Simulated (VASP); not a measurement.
OSZICAR of a VASP run on NbC:

### OSZICAR
```
       N       E                     dE             d eps       ncg     rms          rms(c)
DAV:   1    -0.118036870535E+03   -0.11804E+03   -0.15951E-04  4160   0.637E-02    0.207E-02
DAV:   2    -0.118036888751E+03   -0.18216E-04   -0.64122E-04  3872   0.127E-01    0.285E-02
DAV:   3    -0.118036845212E+03    0.43539E-04   -0.22538E-04  3864   0.751E-02    0.332E-03
DAV:   4    -0.118036845547E+03   -0.33550E-06   -0.75490E-06  2776   0.116E-02
   1 F= -.11803685E+03 E0= -.11803512E+03  d E =-.519155E-02
```

Question: Which electronic solver shows in the log?

Answer: It is blocked Davidson (ALGO = Normal, or the opening steps of other solvers). The INCAR had ALGO = Normal.

Question: Can the final energy be trusted as converged?

Answer: Self-consistency was reached. It stopped with EDIFF = 1E-6, NELM = 100 (PBE GGA, plane waves, VASP's PBE PAW potentials (set 64)).

The cell is a thin slab with vacuum, built from NbC (rock salt): (110) face.
